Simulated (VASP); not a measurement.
Calculation: PBEsol GGA, VASP's PBE PAW potentials (set 64) (plane waves; VASP).

A VASP calculation is set up with these files.

### POSCAR
```
Ta
1
    3.3916140000     0.0000000000     0.0000000000
    0.0000000000     4.7964660000     0.0000000000
    0.0000000000     0.0000000000     8.6807990000
Ta
6
Direct
  0.0000000000   0.7500000000   0.2303940000
  0.5000000000   0.2500000000   0.2303940000
  0.0000000000   0.2500000000   0.5000000000
  0.5000000000   0.7500000000   0.5000000000
  0.0000000000   0.7500000000   0.7696060000
  0.5000000000   0.2500000000   0.7696060000
```

### KPOINTS
```
Regular mesh
0
Gamma
  8 6 1
```

INCAR:
```
SYSTEM = Ta
LCHARG = .FALSE.
ALGO = Normal   ! blocked Davidson
LDIPOL = .TRUE.
ISMEAR = 0   ! Gaussian
DIPOL = 0.5 0.5 0.5
NELM = 100   ! most electronic steps
LMAXMIX = 6
ENCUT = 300   ! plane-wave cut-off (eV)
LREAL = .FALSE.   ! projection in real space or not
SIGMA = 0.1   ! width (eV)
IDIPOL = 3
LWAVE = .FALSE.
GGA = PS   ! PBEsol
ISIF = 2   ! forces and stress, cell fixed
LASPH = .TRUE.   ! aspherical one-centre terms
EDIFF = 1E-6   ! SCF stop (eV)
PREC = Accurate
```

POTCAR, in this order: Ta_pv (PBE.64 set). Program: vasp_std.

Output

**OUTCAR**
```
 ion  position               nearest neighbor table
   1  0.000  0.750  0.230-   4 2.89   4 2.89   2 2.94   2 2.94   2 2.94   2 2.94   3 3.35   3 3.35
  LATTYP: Found a simple orthorhombic cell.
 ALAT       =     3.3916140000
 B/A-ratio  =     1.4142134099
 C/A-ratio  =     2.5594890810
 Subroutine PRICEL returns following result:
  LATTYP: Found a base centered orthorhombic cell.
 ALAT       =     3.3916140000
 B/A-ratio  =     1.4142134099
 C/A-ratio  =     2.5594890810
 Subroutine GETGRP returns: Found  8 space group operations
The static configuration has the point symmetry C_2v.
 The point group associated with its full space group is D_2h.
The dynamic configuration has the point symmetry C_2v.
 Subroutine INISYM returns: Found  8 space group operations
 Subroutine IBZKPT returns following result:
 Found     20 irreducible k-points:

 Following reciprocal coordinates:
            Coordinates               Weight
  0.000000  0.000000  0.000000      1.000000
  0.125000  0.000000  0.000000      2.000000
  0.250000  0.000000  0.000000      2.000000
  0.375000  0.000000  0.000000      2.000000
  0.500000  0.000000  0.000000      1.000000
  0.000000  0.166667  0.000000      2.000000
  0.125000  0.166667  0.000000      4.000000
  0.250000  0.166667  0.000000      4.000000
  0.375000  0.166667  0.000000      4.000000
  0.500000  0.166667  0.000000      2.000000
  0.000000  0.333333  0.000000      2.000000
  0.125000  0.333333  0.000000      4.000000
  0.250000  0.333333  0.000000      4.000000
  0.375000  0.333333  0.000000      4.000000
  0.500000  0.333333  0.000000      2.000000
  0.000000  0.500000  0.000000      1.000000
  0.125000  0.500000  0.000000      2.000000
  0.250000  0.500000  0.000000      2.000000
  0.375000  0.500000  0.000000      2.000000
...
```

OSZICAR:
```
       N       E                     dE             d eps       ncg     rms          rms(c)
DAV:   1     0.489468326399E+03    0.48947E+03   -0.28759E+04  1776   0.115E+03
DAV:   2    -0.502744865878E+02   -0.53974E+03   -0.52706E+03  1733   0.384E+02
DAV:   3    -0.754474290692E+02   -0.25173E+02   -0.24016E+02  2064   0.683E+01
DAV:   4    -0.762450730119E+02   -0.79764E+00   -0.77874E+00  1953   0.104E+01
DAV:   5    -0.762763534278E+02   -0.31280E-01   -0.31137E-01  2109   0.167E+00    0.295E+01
DAV:   6    -0.730881202544E+02    0.31882E+01   -0.29918E+01  2055   0.283E+01    0.138E+01
DAV:   7    -0.719959485028E+02    0.10922E+01   -0.25249E+01  2055   0.161E+01    0.951E+00
DAV:   8    -0.707485427666E+02    0.12474E+01   -0.71959E+00  2079   0.117E+01    0.112E+00
DAV:   9    -0.707774640771E+02   -0.28921E-01   -0.40562E-01  1926   0.280E+00    0.742E-01
DAV:  10    -0.707751477359E+02    0.23163E-02   -0.27137E-02  2069   0.882E-01    0.328E-01
DAV:  11    -0.707742384784E+02    0.90926E-03   -0.36024E-03  1980   0.346E-01    0.754E-02
DAV:  12    -0.707741823904E+02    0.56088E-04   -0.44508E-04  1899   0.115E-01    0.395E-02
DAV:  13    -0.707741903566E+02   -0.79662E-05   -0.46728E-05  2098   0.320E-02    0.182E-02
DAV:  14    -0.707741892797E+02    0.10770E-05   -0.83950E-06  1754   0.192E-02    0.530E-03
DAV:  15    -0.707741887469E+02    0.53272E-06   -0.67883E-07  1165   0.461E-03
   1 F= -.70774189E+02 E0= -.70755949E+02  d E =-.364785E-01
```

**OUTCAR**
```
------------------------ aborting loop because EDIFF is reached ----------------------------------------
  FORCE on cell =-STRESS in cart. coord.  units (eV):
  Direction    XX          YY          ZZ          XY          YZ          ZX
  --------------------------------------------------------------------------------------
  Total      -16.4619260    -17.7768428    -17.1645762      0.0000000      0.0000000      0.0000000
  in kB     -186.7685454   -201.6869156   -194.7404536      0.0000000      0.0000000      0.0000000
  external PRESSURE =    -194.3986382 kB  Pullay stress =       0.0000000 kB
  volume of cell :      141.22
      direct lattice vectors                 reciprocal lattice vectors
     3.391614000  0.000000000  0.000000000     0.294844873  0.000000000  0.000000000
     0.000000000  4.796466000  0.000000000     0.000000000  0.208486832  0.000000000
     0.000000000  0.000000000  8.680799000     0.000000000  0.000000000  0.115196769
 POSITION                                       TOTAL-FORCE (eV/Angst)
 -----------------------------------------------------------------------------------
      0.00000      3.59735      2.00000         0.000000      0.000000      0.310190
      1.69581      1.19912      2.00000        -0.000000     -0.000000      0.310190
      0.00000      1.19912      4.34040        -0.000000     -0.000000     -0.000000
      1.69581      3.59735      4.34040        -0.000000      0.000000     -0.000000
      0.00000      3.59735      6.68079        -0.000000      0.000000     -0.310190
      1.69581      1.19912      6.68079         0.000000     -0.000000     -0.310190
 -----------------------------------------------------------------------------------
    total drift:                               -0.000000      0.000000     -0.000000
  FREE ENERGIE OF THE ION-ELECTRON SYSTEM (eV)
  ---------------------------------------------------
  free  energy   TOTEN  =       -70.7741887469 eV

  energy  without entropy=      -70.7377102498  energy(sigma->0) =      -70.75594950
```
(Selected blocks of OUTCAR.)

### OUTCAR
```
 val. band max:        3.4860408077   @ k =   0.2500   0.3333   0.0000

 cond. band min:       3.5631476915   @ k =   0.1250   0.1667   0.0000


 Fermi energy:         3.4895402302

 k-point     1 :       0.0000    0.0000    0.0000
  band No.  band energies     occupation
      1     -31.1052      2.00000
      2     -31.0797      2.00000
      3     -31.0427      2.00000
      4     -30.9520      2.00000
      5     -30.9040      2.00000
      6     -30.8338      2.00000
      7     -30.8212      2.00000
      8     -30.7891      2.00000
      9     -30.7237      2.00000
     10     -30.5091      2.00000
     11     -30.4744      2.00000
     12     -30.3369      2.00000
     13     -30.2833      2.00000
     14     -30.2826      2.00000
     15     -30.2026      2.00000
     16     -30.1434      2.00000
     17     -30.0253      2.00000
     18     -29.9875      2.00000
     19      -3.7544      2.00000
     20      -1.7998      2.00000
     21      -1.0006      2.00000
     22      -0.2313      2.00000
     23       0.2440      2.00000
     24       0.4514      2.00000
     25       0.8213      2.00000
     26       1.7389      2.00000
     27       1.8528      2.00000
     28       2.1192      2.00000
     29       2.5577      2.00000
     30       2.8184      2.00000
     31       3.7168      0.00131
     32       3.7339      0.00055
     33       3.9665      0.00000
     34       4.4217      0.00000
     35       4.5304      0.00000
     36       5.1426      0.00000
     37       5.2056      0.00000
     38       5.5663      0.00000
     39       5.5816      0.00000

 k-point     2 :       0.1250    0.0000    0.0000
  band No.  band energies     occupation
      1     -31.0848      2.00000
      2     -31.0479      2.00000
      3     -31.0132      2.00000
      4     -30.9567      2.00000
      5     -30.9038      2.00000
      6     -30.8674      2.00000
      7     -30.8132      2.00000
      8     -30.8010      2.00000
      9     -30.6961      2.00000
...
```

At this cut-off the stress carries a Pulay error, which pulls relaxed volumes low. The vacuum is only 4 Å thick, so the sheet is not isolated from its periodic images, and VASP warns that there is no field-free region for the dipole correction. Values per volume refer to the whole cell, vacuum included. The sheet is a metal: the small separation of the printed band edges comes from the finite k-mesh. Unless said otherwise, spin-orbit coupling is left out, though it shifts the bands of the heavy elements here.

The cell is a sheet with vacuum, built from a database entry that may be metastable or hypothetical.
